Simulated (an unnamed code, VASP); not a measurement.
# PtS2: VASP beside the unnamed code

One calculation is typed for both programs; each brings its own data sets. How far apart do they land? The cell is taken from a series of runs on this material, whose earlier steps may have relaxed, scaled, displaced or heated it; both programs get it as it stands.

Program: the unnamed code. Level of theory: plane waves, with VASP 6.6.1 beside it; PBEsol. Results are calculated unless marked as measured.

## Step 1: The starting structure

The cell holds 3 atoms: 1 Pt and 2 S. Its edges and angles: a = 3.538 Å, b = 3.538 Å, c = 28.100 Å, α = 90.0°, β = 90.0°, γ = 120.0°. Vacuum lies along c.

## Step 2: unnamed code: single point, PBEsol

The unnamed code runs on its default PAW (the set named soft_2) files.

A single point takes one fixed geometry, so differences don't come from the geometry; what else differs is listed under the comparison.

input.yaml reads:

```yaml
crystal:
  lattice:
    - [3.5376757143, 0.0, 0.0]
    - [-1.7688378572, 3.063717039, 0.0]
    - [0.0, 0.0, 28.1]
  atoms:
    - { symbol: Pt, position: [0.0, 0.0, 0.5] }
    - { symbol: S, position: [0.3333333333, 0.6666666667, 0.5432417435] }
    - { symbol: S, position: [0.6666666667, 0.3333333333, 0.4567582565] }
  periodic: [true, true, false]
kpoints:
  mp_grid: { grid: [12, 12, 1] }
hamiltonian:
  xc: pbesol
scf:
  occupations: { method: fixed }
  n_extra_bands: 149
output:
  wannier:
    kmesh: [12, 12, 1]
    projections: [{ species: Pt, l: d, shell: 5 }, { species: S, l: p, shell: 3 }]
    minimise: true
    write_hr: true
    seedname: w
    conv_tol: 1.0e-07
    max_iter: 4000
    disentanglement:
      window: [-13.1, -1.07]
      frozen_window: [-13.1, -4.07]
      conv_tol: 1.0e-08
```

Command:

```
> dft run input.yaml --threads 12 --pin off --max-ram 27648MiB --backend cpu --events-out ev --progress --plain --runs-dir out
```

Numbers of over 12 decimals in the logs are rounded to 6 here.

What it wrote:

```text
scf.n_extra_bands = 149 over 15 filled bands (N_el = 30.0): the run solves 164 bands
Engine: dft, x86_64-unknown-linux-gnu
Pseudopotentials: kind: paw
Pseudopotential: Pt, paw, valence charge 18, recommended cutoff 420 eV (normal), Pt.paw
Pseudopotential: S, paw, valence charge 6, recommended cutoff 420 eV (normal), S.paw
Functional definition: PBEsol
  exchange = pbesol_x
  correlation = pbesol_c
Crystal: 3 atoms, lattice volume = 304.560 Å³
Basis set: ecut = 420 eV, 5919 PW (Γ)
Bands: 164, of which v1, the nominal top of the filled ones, is band 15 counted from 1 (14 counted from 0)
Symmetry: 12 space group operations
Space group: P-3m1 (ITA 164), of the structure as read, at distance tolerance 6.7e-5 Å
k-points: 19 of 144
Non-local potential: Pt, projectors of the file, l = 0: 3, l = 1: 2, l = 2: 2, l = 3: 1
Non-local potential: S, projectors of the file, l = 0: 2, l = 1: 2, l = 2: 2
PAW form: soft (Blöchl's): semilocal exchange-correlation on the pseudo side does not see the compensation charge
PAW frozen core: Pt, regenerated for the run's functional, and the local potential with it (the file was generated under x = pbe(κ = 0.804, μ = 0.219515), c = pbe(β = 0.066725))
PAW frozen core: S, regenerated for the run's functional, and the local potential with it (the file was generated under x = pbe(κ = 0.804, μ = 0.219515), c = pbe(β = 0.066725))
PAW one-centre angular grid: Pt, 590 points (default); XC on 64 Gauss nodes
PAW one-centre angular grid: S, 110 points (default); XC on 64 Gauss nodes
Initial density: superposition of atomic densities (neutral atoms: chi_scale 0, normalization atom), corrected by the library's trained network
Initial wavefunctions: pseudopotential atomic-orbital guess
Functional: x = pbesol(κ = 0.804, μ = 0.123457), c = pbesol(β = 0.046)
SCF iter   1: F=—  HF=-14154.822618 eV  |F-HF|=—  |Δ(HF+E_count)|=         —  Δρ=1.97e-3  dr2=2.05e-2  ethr=1.77e-3  ⟨swp⟩=5.1  Hψ=11246  notcnv=0  defer=2787
preconditioner: auto → none  [insulator: Δε(μ)=1.757 eV  Ē_g=31.526 eV  n_scr=16 (ndim 8)  ℏωp=10.0 eV  f_vac=0.779  ε∞_Penn≈1.1]
SCF iter   2: F=—  HF=-14154.822072 eV  |F-HF|=—  |Δ(HF+E_count)|=   5.47e-4  Δρ=1.99e-3  dr2=2.23e-2  ethr=6.83e-5  ⟨swp⟩=3.6  Hψ=3975  notcnv=0  defer=2793
SCF iter   3: F=—  HF=-14154.818492 eV  |F-HF|=—  |Δ(HF+E_count)|=   3.58e-3  Δρ=7.12e-4  dr2=2.25e-3  ethr=6.83e-5  ⟨swp⟩=2.3  Hψ=617  notcnv=0  defer=2793
SCF iter   4: F=—  HF=-14154.818408 eV  |F-HF|=—  |Δ(HF+E_count)|=   8.39e-5  Δρ=2.24e-4  dr2=1.09e-4  ethr=7.49e-6  ⟨swp⟩=2.9  Hψ=780  notcnv=0  defer=2793
SCF iter   5: F=—  HF=-14154.818459 eV  |F-HF|=—  |Δ(HF+E_count)|=   5.09e-5  Δρ=4.66e-5  dr2=3.23e-6  ethr=3.63e-7  ⟨swp⟩=2.9  Hψ=791  notcnv=0  defer=2793
SCF iter   6: F=—  HF=-14154.818583 eV  |F-HF|=—  |Δ(HF+E_count)|=   1.24e-4  Δρ=9.28e-6  dr2=1.60e-7  ethr=1.08e-8  ⟨swp⟩=2.8  Hψ=2982  notcnv=0  defer=2792
SCF iter   7: F=-14154.818583 eV  HF=-14154.818583 eV  |F-HF|=1.64e-8  |Δ(HF+E_count)|=   4.76e-8  Δρ=2.78e-6  dr2=2.74e-8  ethr=3.33e-10  ⟨swp⟩=27.2  Hψ=51211  notcnv=0
SCF 1 converged in 7 iterations: F = -14154.818583 eV  dr2 = 2.74e-8
  greatest PAW one-centre occupation: 1.000 electrons in one spin orbital (limit 2), on the Pt atom at site 0 (counted from 0), in its partial waves of l = 0
NSCF: frozen V_eff on 22 k-points
the Wannier pass solved 22 of the 144 points of its mesh, and has the states at the others by symmetry: states obtained by the crystal's operations at points that were solved too leave a residual of 6.10e-13 eV (read by the count's bands and the next), within 1.11e-5 eV
SCF converged after 7 iterations
Free energy (F): -14154.818583 eV
Harris-Foulkes:  -14154.818583 eV  (|F-HF|=1.64e-8)
Internal energy: -14154.818583 eV  (E = F + TS)
E sigma→0 (E₀):  -14154.818583 eV
Fermi energy:    -6.348494 eV
--- Per-component energies (eV) ---
  E_band       = -810.920384
  E_kinetic    = 850.374388
  E_local      = -47274.698708  (includes V_loc(G=0)·N_el)
  E_nonlocal   = 258.606359
  E_hartree    = 23065.962545
  E_xc         = -452.278532
  E_vxc        = -476.710751  (∫ρ·V_xc dr)
  E_paw        = -10484.043026  (= ΣΔE_a)
  E_vpaw       = -300.426327  (= ΣTr[D̂ρ^β])
  E_aug_tail   = 0.000181  (compensation charges beyond the density's cutoff)
  E_ewald      = 19880.847331
  E_core_change = 0.410880  (= ΣΔE_core)
  E_smearing   = -0.000000  (= −TS)
  E_closure    = -0.000000  (closes the sum)
  Σ components = -14154.818583   (vs F -14154.818583, Δ=0.00e0)
--- Band table (eV; the first three rows and the last of 19) ---
  k-point 0: bands = [... 11 lower, -7.1430, -7.0706, -6.6420, -6.6420, -3.0320, -3.0320, -0.8466 (-0.8471°), -0.6583 (-0.6590°), ... 145 higher]
  k-point 1: bands = [... 11 lower, -7.5664, -6.9263, -6.5984, -6.4456, -3.4939, -3.1606, -0.6369 (-0.6377°), -0.4017 (-0.4040°), ... 145 higher]
  k-point 2: bands = [... 11 lower, -8.1256, -6.6294, -6.5790, -6.3798, -4.2856, -3.3977, -0.1514 (-0.1534°), 0.0075 (0.0029°), ... 145 higher]
  k-point 18: bands = [... 11 lower, -8.9536, -8.7036, -7.0952, -7.0952, -4.1725, -4.1725, 0.6113, 2.6438, ... 145 higher]
  ° read free of the cell's end (the report's vacuum.weakly_bound_levels)
  °? not known for the slab's own: over its row's bound_up_to_ev there, or no deeper under its free states than its continued_xc_part_ev in size
Wannier search: line search 1 of at most 4000: gauge-dependent spread (as the search counts it) 0.8426810 Å², largest recent change 2.4e-1 Å² and fall left 3.7e-5 Å² against conv_tol 1.0e-7 Å², 0 stops escaped
```

The job ended after 14 s (12 threads of Intel Xeon 6975P-C (Granite Rapids), shared host; peak memory 3 GiB).

Reading the cycles: dr2 is the Hartree energy of the density residual (eV), the measure of convergence; HF is the Harris–Foulkes estimate of the energy, which meets the free energy F at convergence.

## Step 3: VASP: single point, PBEsol

The same cell, functional and mesh now go to VASP, with its own data sets.

Lines of VASP's logs that name or quote its potential files are left out.

INCAR reads:

```
SYSTEM = PtS2
PREC = Accurate
ENCUT = 400
EDIFF = 1E-06
NELM = 120
ISMEAR = 0
SIGMA = 0.01
LREAL = .FALSE.
ALGO = Normal
GGA = PS
NBANDS = 17
LASPH = .TRUE.
LORBIT = 11
LWAVE = .FALSE.
LCHARG = .FALSE.
ISIF = 2
LDIPOL = .TRUE.
IDIPOL = 3
DIPOL = 0.5 0.5 0.5
LVHAR = .TRUE.
GGA_COMPAT = .FALSE.
EFERMI = MIDGAP
NELMDL = -8
```

POSCAR reads:

```
PtS2
1.0
    3.5376757143      0.0000000000      0.0000000000
   -1.7688378572      3.0637170390      0.0000000000
    0.0000000000      0.0000000000     28.1000000000
Pt S
1 2
Direct
    0.0000000000      0.0000000000      0.5000000000
    0.3333333333      0.6666666667      0.5432417435
    0.6666666667      0.3333333333      0.4567582565
```

KPOINTS reads:

```
Automatic mesh
0
Gamma
12 12 1
0 0 0
```

The projector-augmented-wave data sets are Pt and S (PBE family, release 64).

Command:

```
> mpirun -np 1 vasp_std
```

What it wrote:

```text
[banner, memory and clock lines left out]
running    1 mpi-ranks, on    1 nodes
 distrk:  each k-point on    1 cores,    1 groups
 distr:  one band on    1 cores,    1 groups

 POSCAR found type information on POSCAR PtS
 POSCAR found :  2 types and       3 ions
|                                                                             |
|               ----> ADVICE to this user running VASP <----                  |
|                                                                             |
|     You enforced a specific xc type in the INCAR file but a different       |
|     [... a line on the potential file left out ...]
|     I HOPE YOU KNOW WHAT YOU ARE DOING!                                     |
|                                                                             |

 LDA part: xc-table for (Slater+PW92), standard interpolation
 POSCAR, INCAR and KPOINTS ok, starting setup
 FFT: planning ... GRIDC
 FFT: planning ... GRID_SOFT
 FFT: planning ... GRID
 WAVECAR not read
 entering main loop
       N       E                     dE             d eps       ncg     rms          rms(c)
DAV:   1     0.165410501614E+03    0.16541E+03   -0.63368E+03   646   0.756E+02
DAV:   2     0.622542076223E+00   -0.16479E+03   -0.15535E+03  1040   0.158E+02
DAV:   3    -0.179851293154E+02   -0.18608E+02   -0.18306E+02   826   0.690E+01
DAV:   4    -0.183173154191E+02   -0.33219E+00   -0.33170E+00   884   0.111E+01
DAV:   5    -0.183231891670E+02   -0.58737E-02   -0.58725E-02   897   0.140E+00
DAV:   6    -0.183234130401E+02   -0.22387E-03   -0.22387E-03   961   0.255E-01
DAV:   7    -0.183234199275E+02   -0.68874E-05   -0.68874E-05   946   0.374E-02
DAV:   8    -0.183234202586E+02   -0.33112E-06   -0.33115E-06   873   0.753E-03    0.184E+01
DAV:   9    -0.171803217649E+02    0.11431E+01   -0.73482E+00   752   0.249E+01    0.114E+01
DAV:  10    -0.170234729180E+02    0.15685E+00   -0.20185E+00   715   0.141E+01    0.439E+00
DAV:  11    -0.169431012440E+02    0.80372E-01   -0.16991E-01   794   0.418E+00    0.967E-01
DAV:  12    -0.169384880660E+02    0.46132E-02   -0.34803E-02   831   0.155E+00    0.280E-01
DAV:  13    -0.169386722379E+02   -0.18417E-03   -0.19300E-03   829   0.303E-01    0.335E-01
DAV:  14    -0.169388948768E+02   -0.22264E-03   -0.77852E-04   851   0.245E-01    0.386E-01
DAV:  15    -0.169392047245E+02   -0.30985E-03   -0.50652E-04   834   0.179E-01    0.479E-01
DAV:  16    -0.169392584191E+02   -0.53695E-04   -0.90046E-05   894   0.624E-02    0.544E-01
DAV:  17    -0.169393026832E+02   -0.44264E-04   -0.77674E-06   869   0.152E-02    0.571E-01
DAV:  18    -0.169394300294E+02   -0.12735E-03   -0.32548E-05   810   0.272E-02    0.654E-01
DAV:  19    -0.169395971533E+02   -0.16712E-03   -0.39843E-05   905   0.316E-02    0.737E-01
DAV:  20    -0.169391983774E+02    0.39878E-03   -0.27250E-04   725   0.806E-02    0.508E-01
DAV:  21    -0.169389586898E+02    0.23969E-03   -0.26474E-04   831   0.798E-02    0.289E-01
DAV:  22    -0.169388727045E+02    0.85985E-04   -0.13377E-04   841   0.573E-02    0.124E-01
DAV:  23    -0.169388599610E+02    0.12744E-04   -0.20233E-05   876   0.231E-02    0.598E-02
DAV:  24    -0.169388589646E+02    0.99641E-06   -0.26576E-06   654   0.870E-03
   1 F= -.16938859E+02 E0= -.16938859E+02  d E =0.000000E+00
```

From OUTCAR (step 3):

```text
ion  position               nearest neighbor table
   1  0.000  0.000  0.500-   2 2.38   3 2.38   3 2.38   2 2.38   3 2.38   2 2.38
   2  0.333  0.667  0.543-   1 2.38   1 2.38   1 2.38
   3  0.667  0.333  0.457-   1 2.38   1 2.38   1 2.38

  LATTYP: Found a hexagonal cell.
 ALAT       =     3.5376757143
 C/A-ratio  =     7.9430683503

 Subroutine GETGRP returns: Found 12 space group operations
 (whereof 12 operations were pure point group operations)

The static configuration has the point symmetry D_3d.

 Found     19 irreducible k-points:

   k-points           NKPTS =     19   k-points in BZ     NKDIM =     19   number of bands    NBANDS=     17

   dimension x,y,z NGX =    24 NGY =   24 NGZ =  192
   dimension x,y,z NGXF=    48 NGYF=   48 NGZF=  384

   ENCUT  =  400.0 eV  29.40 Ry    5.42 a.u.   5.77  5.77 45.82*2*pi/ulx,y,z

   NELECT =      22.0000    total number of electrons

 k-points in reciprocal lattice and weights: Automatic mesh
   0.00000000  0.00000000  0.00000000       0.007
   0.08333333  0.00000000  0.00000000       0.042
   0.16666667  0.00000000  0.00000000       0.042
   0.25000000  0.00000000  0.00000000       0.042
   0.33333333  0.00000000  0.00000000       0.042
   0.41666667  0.00000000  0.00000000       0.042
   0.50000000  0.00000000  0.00000000       0.021
   0.08333333  0.08333333  0.00000000       0.042
   0.16666667  0.08333333  0.00000000       0.083
[...]
0.33333333  0.25000000  0.00000000       0.083
   0.33333333  0.33333333  0.00000000       0.014

 dipolmoment           0.000000      0.000000      0.000000 electrons x Angstroem

 average (electrostatic) potential at core
       1 -78.1628       2 -95.3354       3 -95.3354

 E-fermi :  -3.2495

 k-point     1 :       0.0000    0.0000    0.0000
  band No.  band energies     occupation
    ...
      7      -7.1539      2.00000
      8      -4.9480      2.00000
      9      -4.8603      2.00000
     10      -4.4318      2.00000
     11      -4.4318      2.00000
     12      -0.8276      0.00000
     13      -0.8276      0.00000
     14       1.3294      0.00000
     15       1.5550      0.00000
     16       2.0068      0.00000
    ...

 k-point     2 :       0.0833    0.0000    0.0000
  band No.  band energies     occupation
    ...
      7      -7.2273      2.00000
      8      -5.3666      2.00000
      9      -4.7168      2.00000
     10      -4.3882      2.00000
     11      -4.2394      2.00000
     12      -1.2889      0.00000
     13      -0.9559      0.00000
     14       1.5325      0.00000
     15       1.7776      0.00000
     16       2.3132      0.00000
    ...

 k-point     3 :       0.1667    0.0000    0.0000
  band No.  band energies     occupation
    ...
      7      -7.3758      2.00000
      8      -5.9227      2.00000
      9      -4.4234      2.00000
     10      -4.3691      2.00000
     11      -4.1749      2.00000
     12      -2.0786      0.00000
     13      -1.1927      0.00000
     14       2.0046      0.00000
     15       2.1583      0.00000
     16       2.6836      0.00000
    ...

  Total       -0.1649502     -0.1649502     -0.0713985      0.0000000      0.0000000      0.0000000
  in kB       -0.8677416     -0.8677416     -0.3756011      0.0000000      0.0000000      0.0000000
  external PRESSURE =      -0.7036948 kB  Pullay stress =       0.0000000 kB

  energy-cutoff  :      400.00
  volume of cell :      304.56
      direct lattice vectors                 reciprocal lattice vectors
     3.537675714  0.000000000  0.000000000     0.282671472  0.163200450  0.000000000
    -1.768837857  3.063717039  0.000000000     0.000000000  0.326400900  0.000000000
     0.000000000  0.000000000 28.100000000     0.000000000  0.000000000  0.035587189

 POSITION                                       TOTAL-FORCE (eV/Angst)
 -----------------------------------------------------------------------------------
      0.00000      0.00000     14.05000         0.000000      0.000000      0.000000
     -0.00000      2.04248     15.26509         0.000000      0.000000     -0.013201
      1.76884      1.02124     12.83491        -0.000000      0.000000      0.013201
 -----------------------------------------------------------------------------------
    total drift:                               -0.000000      0.000000      0.000000

  FREE ENERGIE OF THE ION-ELECTRON SYSTEM (eV)
  ---------------------------------------------------
  free  energy   TOTEN  =       -16.9388589646 eV

  energy  without entropy=      -16.9388589646  energy(sigma->0) =      -16.93885896

 vacuum level on the upper side and lower side of the slab         2.194         2.194

 total charge
# of ion       s       p       d       tot
------------------------------------------
    1        0.702   0.809   7.991   9.502
    2        1.352   2.268   0.000   3.620
    3        1.352   2.268   0.000   3.620
--------------------------------------------------
tot          3.406   5.345   7.991  16.742

[... 3 further parts left out ...]
```

## Step 4: Differences

Known differences besides the potentials themselves: fixed occupations in the unnamed code, narrow Gaussian smearing in VASP; the unnamed code cuts the interaction across the vacuum, VASP repeats the sheet with a dipole correction (LDIPOL); the data sets hold 30 valence electrons in the unnamed code (on its default PAW (the set named soft_2) files) and 22 in VASP; the cutoff is 420 eV in the unnamed code and 400 eV in VASP; the unnamed code makes its cores anew for this functional, VASP keeps those of its PBE data sets. Total energies have different zeros and are not compared.

Compared:

| quantity | unnamed code | VASP | difference |
| --- | --- | --- | --- |
| gap on the k mesh (eV) | 1.782 | 1.791 | -0.009 |

A gap on the mesh is an upper bound, since the band edges may lie between its points; neither run holds spin-orbit coupling, which can move the band edges of a compound of Pt. VASP's last cycles still show a density residual of 6e-03, so its state may not be settled. Where the cell holds vacuum, a pressure given here is an average over it and none of the material.

## Step 5: Outcome

```yaml
difference_in_gap_on_the_k_mesh_single_point_pbesol: -0.0087 eV
```

The difference in gap on the k mesh is -0.0087 eV (single point, PBEsol), within the 0.08 eV picked in this series as the mark of a large difference. The data sets hold unlike numbers of valence electrons (30 in the unnamed code and 22 in VASP), so part of the differences may come from the potentials. How closely two codes agree says nothing of how well the functional describes the real material.

[Lines on the potential files, build, host, timing and source positions are cut from VASP's logs without a mark.]

[Logs are printed without paths, hosts, clocks, repeated set-up lines and the standing remarks that a program may print on its own settings, such as how far it seeks lower states.]

[Hosts, paths, dates, database ids (printed as entryN), source tags and the programs' standing remarks are cut or masked in the printed files.]

[VASP runs that did not converge can be left out without a line of their own.]
